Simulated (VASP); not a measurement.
Here is the system:

```xyz
3
Lattice="0.0000 2.8548 2.8548 2.8548 0.0000 2.8548 2.8548 2.8548 0.0000" Properties=species:S:1:pos:R:3 pbc="T T T"
Li     1.4274     1.4274     1.4274
Li     4.2823     4.2823     4.2823
S      2.8548     2.8548     0.0000
```

These are PBE GGA, VASP's PBE PAW potentials (set 64) (plane waves; VASP) values and carry that method's errors. Numerical set-up: 520 eV cut-off, 9×9×9 Γ-centred mesh, Gaussian smearing of 0.010 eV, potentials Li_sv S.

Estimate the energy per atom (σ→0).

```
Item                            Value
---------------------  --------------
energy per atom (σ→0)  -3.999 eV/atom
```

The compound is Li2S in the antifluorite structure. It was relaxed first.
